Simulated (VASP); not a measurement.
A convergence study with VASP on Li$_{2}$O (space group no. 225 when undisturbed): one setting is varied, all else stays as given below, so the limit is that of these other settings. One atom is moved off its site, so that forces are finite.

```yaml
crystal:
  lattice:
    - [0.00000, 2.29845, 2.29845]
    - [2.29845, 0.00000, 2.29845]
    - [2.29845, 2.29845, 0.00000]
  atoms:
    - { symbol: Li, position: [0.25000, 0.25000, 0.25000] }
    - { symbol: Li, position: [0.75000, 0.75000, 0.75000] }
    - { symbol: O, position: [0.01088, 0.01088, 0.98912] }
```

These are LDA (Ceperley-Alder, Perdew-Zunger), VASP's LDA PAW potentials (set 64) (plane waves; VASP) values and carry that method's errors. The tightest run used: 400 eV cut-off, 14×14×14 Γ-centred mesh, Fermi-Dirac smearing of 0.020 eV, potentials Li_sv O.

Gaps are read on the run's mesh, which can miss a band edge. The 400 eV cut-off is low for Li_sv, so the pressures hold a large Pulay stress that no k-mesh removes: they show convergence with the mesh, not the true pressure of this cell.

**Question.** The settings run are 2×2×2 mesh; 3×3×3 mesh; 4×4×4 mesh; 5×5×5 mesh; 6×6×6 mesh; 7×7×7 mesh; 8×8×8 mesh; 10×10×10 mesh; 11×11×11 mesh; 12×12×12 mesh; 13×13×13 mesh; 14×14×14 mesh. From which on does the stress (every component) stay within 0.5 GPa of the tightest run?

**Answer.** From 3×3×3 mesh on: it is off by 0.13 there and by no more than 0.5 in any finer run, while 2×2×2 mesh is off by 2.79.
```csv
setting,E (eV/atom),pressure (GPa),largest force (eV/Å),gap on the mesh (eV),irreducible k-points,difference judged (GPa)
2×2×2 mesh,-5.1185,-11.35,0.188,4.527,4,2.79
3×3×3 mesh,-5.2502,-13.98,0.272,5.344,6,0.13
4×4×4 mesh,-5.2589,-13.91,0.284,4.784,13,0.19
5×5×5 mesh,-5.2604,-13.84,0.288,5.117,18,0.25
6×6×6 mesh,-5.2570,-14.20,0.288,4.787,30,0.11
7×7×7 mesh,-5.2569,-14.20,0.287,4.961,40,0.12
8×8×8 mesh,-5.2585,-14.04,0.288,4.787,59,0.05
10×10×10 mesh,-5.2576,-14.14,0.286,4.787,102,0.05
11×11×11 mesh,-5.2582,-14.08,0.288,4.859,126,0.01
12×12×12 mesh,-5.2586,-14.04,0.288,4.787,163,0.04
13×13×13 mesh,-5.2582,-14.08,0.287,4.839,196,0.01
14×14×14 mesh,-5.2581,-14.09,0.287,4.787,244,0.00
```

Left out are rungs that failed or repeat a setting and relaxations that didn't move; long series are thinned to 24 rows.

The structure is a typed Li2O crystal (space group no. 225). The cell was not relaxed at this level, it is distorted from the ideal structure.
